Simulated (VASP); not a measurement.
These are TPSS meta-GGA, VASP's PBE PAW potentials (set 64) (plane waves; VASP 6.6.1) values and carry that method's errors.

A VASP calculation is set up with these files.

INCAR:
```
ALGO  =  Normal
EDIFF  =  1E-6
EDIFFG  =  -0.02
ENCUT  =  520
IBRION  =  2
ISIF  =  3
ISMEAR  =  0
LASPH  =  .TRUE.
LCHARG  =  .FALSE.
LMAXMIX  =  4
LMIXTAU  =  .TRUE.
LREAL  =  .FALSE.
LWAVE  =  .FALSE.
METAGGA  =  TPSS
NELM  =  100
NSW  =  60
PREC  =  Accurate
SIGMA  =  0.05
SYSTEM  =  Mg3Sb2
```

File KPOINTS:
```
Automatic mesh
0
G
5 5 3
```

POSCAR:
```
Mg3Sb2
1.0
  2.2973803022  -3.9791795701   0.0000000000
  2.2973803022   3.9791795701   0.0000000000
  0.0000000000   0.0000000000   7.2467358128
Mg Sb
3 2
Cart
  0.0000000000   0.0000000000   0.0000000000
  2.2973803022   1.3263958428   4.5930124684
  2.2973803022  -1.3263958428   2.6537233444
  2.2973803022   1.3263958428   1.6357981587
  2.2973803022  -1.3263958428   5.6109376541
```

POTCAR, in this order: Mg Sb (PBE.64 set). Program: vasp_std.

The resulting files:

File OUTCAR:
```
 ion  position               nearest neighbor table
   1  0.000  0.000  0.000-   4 3.12   5 3.12   5 3.12   4 3.12   5 3.12   4 3.12
   2  0.333  0.667  0.634-   5 2.84   5 2.84   5 2.84   4 2.96   3 3.29   3 3.29   3 3.29
   3  0.667  0.333  0.366-   4 2.84   4 2.84   4 2.84   5 2.96   2 3.29   2 3.29   2 3.29
   4  0.333  0.667  0.226-   3 2.84   3 2.84   3 2.84   2 2.96   1 3.12   1 3.12   1 3.12
   5  0.667  0.333  0.774-   2 2.84   2 2.84   2 2.84   3 2.96   1 3.12   1 3.12   1 3.12
  LATTYP: Found a hexagonal cell.
 ALAT       =     4.5947607450
 C/A-ratio  =     1.5771737017
 Subroutine PRICEL returns:
 Original cell was already a primitive cell.
 Subroutine GETGRP returns: Found 12 space group operations
The static configuration has the point symmetry D_3d.
The dynamic configuration has the point symmetry D_3d.
 Subroutine INISYM returns: Found 12 space group operations
 Subroutine IBZKPT returns following result:
 Found     12 irreducible k-points:

 Following reciprocal coordinates:
            Coordinates               Weight
  0.000000  0.000000  0.000000      1.000000
  0.200000  0.000000  0.000000      6.000000
  0.400000  0.000000  0.000000      6.000000
  0.200000  0.200000  0.000000      6.000000
  0.400000  0.200000  0.000000      6.000000
  0.000000  0.000000  0.333333      2.000000
  0.200000  0.000000  0.333333      6.000000
  0.000000  0.200000  0.333333      6.000000
  0.400000  0.000000  0.333333      6.000000
  0.000000  0.400000  0.333333      6.000000
  0.200000  0.200000  0.333333     12.000000
  0.400000  0.200000  0.333333     12.000000
   k-points           NKPTS =     12   k-points in BZ     NKDIM =     12   number of bands    NBANDS=     12
   number of dos      NEDOS =    301   number of ions     NIONS =      5
   total plane-waves  NPLWV =  69984
   dimension x,y,z NGX =    36 NGY =   36 NGZ =   54
   dimension x,y,z NGXF=    72 NGYF=   72 NGZF=  108
   ions per type =               3   2
   PREC   = accura    normal or accurate (medium, high low for compatibility)
   ISTART =      0    job   : 0-new  1-cont  2-samecut
   ICHARG =      2    charge: 1-file 2-atom 10-const
   ISPIN  =      1    spin polarized calculation?
   LNONCOLLINEAR =      F non collinear calculations
   LSORBIT =      F    spin-orbit coupling
   INIWAV =      1    electr: 0-lowe 1-rand  2-diag
   ENCUT  =  520.0 eV  38.22 Ry    6.18 a.u.   8.54  8.54 13.47*2*pi/ulx,y,z
   NELM   =    100;   NELMIN=  2; NELMDL= -5     # of ELM steps
   EDIFF  = 0.1E-05   stopping-criterion for ELM
   LREAL  =      F    real-space projection
   NLSPLINE    = F    spline interpolate recip. space projectors
   LMAXMIX     =    4 max onsite mixed and CHGCAR
   VOSKOWN=      0    Vosko Wilk Nusair interpolation
   EDIFFG = -.2E-01   stopping-criterion for IOM
   NSW    =     60    number of steps for IOM
   NBLOCK =      1;   KBLOCK =     60    inner block; outer block
   IBRION =      2    ionic relax: 0-MD 1-quasi-New 2-CG
   NFREE  =      1    steps in history (QN), initial steepest desc. (CG)
   ISIF   =      3    stress and relaxation
   ISYM   =      2    0-nonsym 1-usesym 2-fastsym
   TEIN   =    0.0    initial temperature
   TEBEG  =    0.0;   TEEND  =   0.0 temperature during run
   SMASS  =  -3.00    Nose mass-parameter (am)
   PSTRESS=    0.0 pullay stress
   NELECT =      16.0000    total number of electrons
   EFERMI =   0.00;   METHOD = LEGACY
   ISMEAR =     0;   SIGMA  =   0.05  broadening in eV -4-tet -1-fermi 0-gaus
   IALGO  =     38    algorithm
   LDIAG  =      T    sub-space diagonalisation (order eigenvalues)
   IMIX   =      4    mixing-type and parameters
     AMIX     =   0.40;   BMIX     =  1.00
     AMIX_MAG =   1.60;   BMIX_MAG =  1.00
     AMIN     =   0.10
   METAGGA = TPSS    functional components
   VOSKOWN =     0    Vosko Wilk Nusair interpolation
   LHFCALC =     F    Hartree Fock is set to
...
```

File OSZICAR:
```
       N       E                     dE             d eps       ncg     rms          rms(c)
DAV:   1     0.442520497415E+02    0.44252E+02   -0.55351E+03   288   0.113E+03
DAV:   2    -0.304165460534E+02   -0.74669E+02   -0.68880E+02   364   0.217E+02
DAV:   3    -0.387832055553E+02   -0.83667E+01   -0.75841E+01   444   0.753E+01
DAV:   4    -0.391035586606E+02   -0.32035E+00   -0.31921E+00   376   0.155E+01
DAV:   5    -0.391141663222E+02   -0.10608E-01   -0.10603E-01   416   0.331E+00    0.427E+00
DAV:   6    -0.414333127927E+02   -0.23191E+01   -0.84814E+00   288   0.390E+01    0.328E+00
DAV:   7    -0.421340383384E+02   -0.70073E+00   -0.18256E+00   296   0.116E+01    0.693E-01
DAV:   8    -0.421403892440E+02   -0.63509E-02   -0.42122E-01   312   0.568E+00    0.101E+00
DAV:   9    -0.421405303811E+02   -0.14114E-03   -0.20949E-01   304   0.593E+00    0.388E-01
DAV:  10    -0.422354447044E+02   -0.94914E-01   -0.75095E-02   308   0.342E+00    0.695E-02
DAV:  11    -0.422343630931E+02    0.10816E-02   -0.15190E-02   316   0.165E+00    0.461E-02
DAV:  12    -0.422418360617E+02   -0.74730E-02   -0.65159E-03   312   0.926E-01    0.393E-02
DAV:  13    -0.422421364107E+02   -0.30035E-03   -0.88354E-04   352   0.232E-01    0.132E-02
DAV:  14    -0.422424101159E+02   -0.27371E-03   -0.35034E-04   312   0.279E-01    0.758E-03
DAV:  15    -0.422424524640E+02   -0.42348E-04   -0.54480E-05   320   0.999E-02    0.752E-03
DAV:  16    -0.422424613686E+02   -0.89047E-05   -0.69203E-06   328   0.332E-02    0.521E-03
DAV:  17    -0.422424598090E+02    0.15596E-05   -0.39236E-06   328   0.257E-02    0.255E-03
DAV:  18    -0.422424629808E+02   -0.31717E-05   -0.13055E-06   220   0.165E-02    0.420E-04
DAV:  19    -0.422424629423E+02    0.38502E-07   -0.74162E-08   184   0.291E-03
   1 F= -.42242463E+02 E0= -.42242462E+02  d E =-.422425E+02
```

File OUTCAR:
```
------------------------ aborting loop because EDIFF is reached ----------------------------------------
  FORCE on cell =-STRESS in cart. coord.  units (eV):
  Direction    XX          YY          ZZ          XY          YZ          ZX
  --------------------------------------------------------------------------------------
  Total        0.0157790      0.0157790     -0.0203227      0.0000000      0.0000000      0.0000000
  in kB        0.1908057      0.1908058     -0.2457503      0.0000000      0.0000000      0.0000000
  external PRESSURE =       0.0452871 kB  Pullay stress =       0.0000000 kB
  volume of cell :      132.49
      direct lattice vectors                 reciprocal lattice vectors
     2.297380302 -3.979179570  0.000000000     0.217639195 -0.125654043  0.000000000
     2.297380302  3.979179570  0.000000000     0.217639195  0.125654043  0.000000000
     0.000000000  0.000000000  7.246735813     0.000000000  0.000000000  0.137993164
 POSITION                                       TOTAL-FORCE (eV/Angst)
 -----------------------------------------------------------------------------------
      0.00000      0.00000      0.00000        -0.000000      0.000000      0.000000
      2.29738      1.32640      4.59301        -0.000000      0.000000     -0.008163
      2.29738     -1.32640      2.65372        -0.000000     -0.000000      0.008163
      2.29738      1.32640      1.63580         0.000000      0.000000      0.012743
      2.29738     -1.32640      5.61094         0.000000      0.000000     -0.012743
 -----------------------------------------------------------------------------------
    total drift:                               -0.000000      0.000000      0.000000
  FREE ENERGIE OF THE ION-ELECTRON SYSTEM (eV)
  ---------------------------------------------------
  free  energy   TOTEN  =       -42.2424629423 eV

  energy  without entropy=      -42.2424603159  energy(sigma->0) =      -42.24246163

 reached required accuracy - stopping structural energy minimisation
```
(Selected blocks of OUTCAR.)

The compound is Mg3Sb2 in the a-la2o3 structure. It was relaxed first. The start is the result of an earlier pass.
